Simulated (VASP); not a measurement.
Wanted: the native input for a VASP 6.6.1 run.

* Task: single point
* Functional: PBE
* Potentials or basis: VASP PAW PBE potentials, release 64 (Br, Y_sv, Au)
* Cutoff: 520 eV
* k mesh: 4 × 4 × 2
* Occupations: fermi-dirac, width 0.05 eV
* Spin: no spin polarisation
* Dipole correction: no
* Further INCAR settings: ALGO = Normal; EDIFF = 1e-06; NBANDS = 38

The structure of YAuBr lies in POSCAR:

```
YAuBr
1.0
    2.2503660000      4.0381350000      0.0101210000
   -2.4473590000      4.1518690000     -0.0756830000
    0.1364700000     -0.0602030000      7.3714280000
Br Y Au
2 2 2
Direct
    0.6822490167      0.6478515734      0.4791704278
    0.3213221153      0.3163564018      0.9976648623
   -0.0309537816      1.0394013547      0.2343855622
    0.9881476099     -0.0133927453      0.7470312882
    0.6623740266      0.6593709680      0.0684288425
    0.3822384711      0.3326974621      0.5667961359
```

The cell was built by a generator and needn't be a form met in nature.

One way to write it, as run:

INCAR

```
SYSTEM = YAuBr
PREC     = Accurate       ! precision mode
ENCUT    = 520            ! plane-wave cutoff, eV
EDIFF    = 1E-6           ! SCF threshold, eV
ISMEAR   = -1             ! smearing method
SIGMA    = 0.05           ! smearing width, eV
LREAL    = .FALSE.        ! projectors in reciprocal space
LASPH    = .TRUE.         ! aspherical terms in the spheres
NELM     = 100            ! most SCF steps
ALGO     = Normal         ! electronic algorithm
ISIF     = 2              ! what is computed and relaxed
LWAVE    = .FALSE.        ! write WAVECAR
LCHARG   = .TRUE.         ! write CHGCAR
GGA      = PE             ! functional
LELF     = .TRUE.         ! ELF
LVHAR    = .TRUE.       
NBANDS   = 38             ! bands
```

KPOINTS

```
Automatic mesh
0
G
  4 4 2
  0 0 0
```

Potentials or basis: VASP PAW PBE potentials, release 64 (Br, Y_sv, Au).

Command:

```console
$ cat potpaw_PBE.64/Br/POTCAR potpaw_PBE.64/Y_sv/POTCAR potpaw_PBE.64/Au/POTCAR > POTCAR
$ mpirun -np 1 vasp_std > vasp.out
```

Results of the run:

```json
{
  "Pressure": "6.9 GPa",
  "Largest force": "1.532 eV/Å",
  "Band gap on the k mesh": "none (metal or under the smearing width)"
}
```

Caveat: the k mesh is coarse (spacing up to 0.43 Å⁻¹), so the values aren't converged; forces of over 1 eV/Å show positions far from the minimum, so gaps and moduli don't describe the material at rest.

It took 86 s on 1 thread of Intel(R) Xeon(R) Platinum 8488C (Sapphire Rapids), on a shared host, peak memory 0.32 GiB.
